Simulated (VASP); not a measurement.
```
CELL_PARAMETERS angstrom
      0.00000     3.77910     3.77910
      3.77910     0.00000     3.77910
      3.77910     3.77910     0.00000
ATOMIC_POSITIONS crystal
  K  0.25000 0.25000 0.25000
  K  0.75000 0.75000 0.75000
  S  0.00000 0.00000 0.00000
```

The base run (VASP): PBE GGA, plane waves, VASP's PBE PAW potentials (set 64). Run with 400 eV cut-off, 5×5×5 Γ-centred mesh, Gaussian smearing of 0.050 eV, potentials K_sv S.

The base run took about 10 core-seconds. Times come from single runs on busy shared machines, so they are rough: good to a factor of about 2.

Pressures at a finite cut-off, here 400 eV, hold a Pulay part. The rows that change only ENCUT show that it is small here.

```
setting                                    cost over the base run  electronic steps  bands  pressure (GPa)
-----------------------------------------  ----------------------  ----------------  -----  --------------
base run                                                reference                15     16           -0.60
ENCUT = 520, POTCAR K_pv S (PBE.64 set)      within a factor of 2                15     14           -0.39
ENCUT = 520                                  within a factor of 2                15     16           -0.61
ENCUT = 800, POTCAR K_sv S_h (PBE.64 set)           about 3 times                15     16           -0.60
ENCUT = 800                                         about 3 times                15     16           -0.59
```

Left out are runs that failed, have no time on record or changed the cell.

The compound is K2S in the antifluorite structure. The cell was not relaxed at this level.
